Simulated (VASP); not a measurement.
Entries from a set of simulations; values are calculated unless marked as measured.

```cif
data_hf4ta2al3c2n3
_symmetry_space_group_name_H-M 'P 1'
_symmetry_Int_Tables_number 1
_cell_length_a 3.2000
_cell_length_b 3.2000
_cell_length_c 37.8515
_cell_angle_alpha 90.000
_cell_angle_beta 90.000
_cell_angle_gamma 120.000
_cell_volume 335.67
loop_
_atom_site_label
_atom_site_type_symbol
_atom_site_fract_x
_atom_site_fract_y
_atom_site_fract_z
_atom_site_occupancy
Hf1 Hf 0.33333 0.66667 0.21776 1
Hf2 Hf 0.00000 0.00000 0.28038 1
Hf3 Hf 0.33333 0.66667 0.34787 1
Hf4 Hf 0.00000 0.00000 0.41749 1
N5 N 0.00000 0.00000 0.47271 1
N6 N 0.33333 0.66667 0.53871 1
N7 N 0.66667 0.33333 0.60545 1
Al8 Al 0.33333 0.66667 0.48859 1
Al9 Al 0.66667 0.33333 0.55535 1
Al10 Al 0.00000 0.00000 0.62356 1
Ta11 Ta 0.33333 0.66667 0.69260 1
Ta12 Ta 0.00000 0.00000 0.76079 1
C13 C 0.66667 0.33333 0.72043 1
C14 C 0.33333 0.66667 0.78570 1
_calc_subject 'Interfaces in Hf/AlN/TaC'
_calc_method 'PBE; plane waves and PAW (Hf, N, Al, Ta, C) (and 1 further level or step)'
_calc_program 'VASP 6.6.1'
_calc_settings_of_one_run 'PAW datasets (Hf, N, Al, Ta, C), PAW release PBE 64, 9×9×1 k-mesh, ENCUT 400 eV, ISMEAR -1, SIGMA 0.1 eV'
_calc_notes 'Values taken over the cell’s volume include its vacuum. Spin-orbit coupling is left out, which matters for the heavy elements here. The cell in the plane was kept as given and was not relaxed here.'
_calc_work_function_of_the_clean_slab '6.78 eV'
_calc_work_function_of_the_lower_face '4.31 eV'
```

Wall times in the study that this comes from, which may hold more runs than are used here (VASP, PBE, Hf4Ta2Al3C2N3, 14 atoms, k-mesh 9×9×1, cutoff 400 eV), all on 4 MPI ranks of Intel Xeon 6975P-C (Granite Rapids), shared host:

| run | wall time |
| --- | --- |
| relaxation of atoms | 3.7 min |
| SCF and DOS | 36 s |

[Lines on the potential files, build, host, timing and source positions are cut from VASP's logs without a mark.]

[Logs are printed without paths, hosts, clocks, repeated set-up lines and the standing remarks that a program may print on its own settings, such as how far it seeks lower states.]

[Hosts, paths, dates, database ids (printed as entryN), source tags and the programs' standing remarks are cut or masked in the printed files.]

[Runs that stopped without an error message from VASP are left out.]

[In band tables of VASP the shares of atoms and orbitals are scaled to a sum of 1 inside the atoms' spheres.]
